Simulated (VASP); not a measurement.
A convergence study with VASP on As (space group R-3m): a few settings are varied, all else stays as given below, so the limit is that of these other settings.

```yaml
crystal:
  lattice:
    - [3.69877, -1.88940, 0.00000]
    - [3.69877, 1.88940, 0.00000]
    - [2.73362, 0.00000, 3.12698]
  atoms:
    - { symbol: As, position: [0.23172, 0.23172, 0.23172] }
    - { symbol: As, position: [0.77300, 0.77300, 0.77300] }
```

All values below come from PBE GGA, VASP's PBE PAW potentials (set 64) (plane waves; VASP). The last row used: 300 eV cut-off, 16×16×16 Γ-centred mesh, tetrahedra with Blöchl corrections, potentials As.

| setting | E (eV/atom) | pressure (GPa) | largest force (eV/Å) | irreducible k-points |
|---|---|---|---|---|
| 5×5×5 mesh | -4.6854 | 0.84 | 0.400 | 19 |
| 6×6×6 mesh | -4.6792 | 1.28 | 0.323 | 32 |
| 7×7×7 mesh | ? | ? | ? | 44 |
| 8×8×8 mesh | ? | ? | ? | 65 |
| 10×10×10 mesh | -4.6671 | 1.18 | 0.236 | 116 |
| 13×13×13 mesh | -4.6653 | 1.18 | 0.232 | 231 |
| 16×16×16 mesh | -4.6648 | 1.21 | 0.231 | 417 |

Question: Fill in the missing entries.

Answer: 
- 8×8×8 mesh, E (eV/atom): -4.6700
- 8×8×8 mesh, pressure (GPa): 1.25
- 8×8×8 mesh, largest force (eV/Å): 0.263
- 7×7×7 mesh, E (eV/atom): -4.6751
- 7×7×7 mesh, pressure (GPa): 1.03
- 7×7×7 mesh, largest force (eV/Å): 0.271

Left out are rungs that failed or repeat a setting and relaxations that didn't move; long series are thinned to 24 rows.

The structure is a typed As crystal (space group no. 166). The cell was not relaxed at this level, forces remain on its atoms.
